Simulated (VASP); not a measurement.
Level of theory: PBEsol GGA, VASP's PBE PAW potentials (set 64) (plane waves; VASP 6.6.1).

VASP input:

**INCAR**
```
ALGO  =  Normal
EDIFF  =  1E-6
ENCUT  =  300
GGA  =  PS
ISIF  =  2
ISMEAR  =  -1
LASPH  =  .TRUE.
LCHARG  =  .FALSE.
LMAXMIX  =  4
LREAL  =  .FALSE.
LWAVE  =  .FALSE.
NELM  =  100
PREC  =  Accurate
SIGMA  =  0.02
SYSTEM  =  Rb2Te
```

### KPOINTS
```
Automatic mesh
0
Gamma
6 6 6
0 0 0
```

POSCAR:
```
Rb2Te
1
    0.0000000000     4.2811050000     4.2811050000
    4.2811050000     0.0000000000     4.2811050000
    4.2811050000     4.2811050000     0.0000000000
Rb Te
2 1
Direct
  0.2500000000   0.2500000000   0.2500000000
  0.7500000000   0.7500000000   0.7500000000
  0.0000000000   0.0000000000   0.0000000000
```

POTCAR, in this order: Rb_sv Te (PBE.64 set). Program: vasp_std.

The resulting files:

### OSZICAR
```
       N       E                     dE             d eps       ncg     rms          rms(c)
DAV:   1     0.116340288342E+03    0.11634E+03   -0.76113E+03   512   0.777E+02
DAV:   2     0.166650269309E+01   -0.11467E+03   -0.11300E+03   616   0.187E+02
DAV:   3    -0.912872609295E+01   -0.10795E+02   -0.10781E+02   856   0.576E+01
DAV:   4    -0.931056787777E+01   -0.18184E+00   -0.18182E+00   704   0.749E+00
DAV:   5    -0.931642085273E+01   -0.58530E-02   -0.58530E-02   808   0.107E+00    0.362E+00
DAV:   6    -0.860357183289E+01    0.71285E+00   -0.14635E+00   536   0.443E+00    0.267E+00
DAV:   7    -0.848775437722E+01    0.11582E+00   -0.11649E+00   568   0.346E+00    0.163E+00
DAV:   8    -0.850050842898E+01   -0.12754E-01   -0.15297E-01   592   0.148E+00    0.424E-01
DAV:   9    -0.850388545414E+01   -0.33770E-02   -0.18917E-02   680   0.577E-01    0.240E-01
DAV:  10    -0.850521090588E+01   -0.13255E-02   -0.12825E-03   680   0.142E-01    0.115E-01
DAV:  11    -0.850744845785E+01   -0.22376E-02   -0.34914E-03   528   0.226E-01    0.283E-02
DAV:  12    -0.850756401297E+01   -0.11556E-03   -0.21670E-04   688   0.631E-02    0.134E-02
DAV:  13    -0.850764247837E+01   -0.78465E-04   -0.21009E-04   536   0.471E-02    0.123E-02
DAV:  14    -0.850764458247E+01   -0.21041E-05   -0.13144E-05   632   0.139E-02    0.411E-03
DAV:  15    -0.850764488359E+01   -0.30112E-06   -0.14154E-06   448   0.478E-03
   1 F= -.85076449E+01 E0= -.85076449E+01  d E =-.211193E-12
```

OUTCAR:
```
------------------------ aborting loop because EDIFF is reached ----------------------------------------
  FORCE on cell =-STRESS in cart. coord.  units (eV):
  Direction    XX          YY          ZZ          XY          YZ          ZX
  --------------------------------------------------------------------------------------
  Total       -0.5270395     -0.5270395     -0.5270395      0.0000000     -0.0000000      0.0000000
  in kB       -5.3809151     -5.3809151     -5.3809151      0.0000000     -0.0000000      0.0000000
  external PRESSURE =      -5.3809151 kB  Pullay stress =       0.0000000 kB
  volume of cell :      156.93
      direct lattice vectors                 reciprocal lattice vectors
     0.000000000  4.281105000  4.281105000    -0.116792277  0.116792277  0.116792277
     4.281105000  0.000000000  4.281105000     0.116792277 -0.116792277  0.116792277
     4.281105000  4.281105000  0.000000000     0.116792277  0.116792277 -0.116792277
  FREE ENERGIE OF THE ION-ELECTRON SYSTEM (eV)
  ---------------------------------------------------
  free  energy   TOTEN  =        -8.5076448836 eV

  energy  without entropy=       -8.5076448836  energy(sigma->0) =       -8.50764488
```
(Selected blocks of OUTCAR.)

At this cut-off the stress carries a Pulay error, which pulls relaxed volumes low.

The structure comes from a computed database's Rb2Te entry (Fm-3m); how it stands against other phases isn't given here. The cell was not relaxed at this level. The run is one of a series of settings (GGA = PS, POTCAR Rb_sv Te (PBE.64 set) against the base run), some of them coarse on purpose.
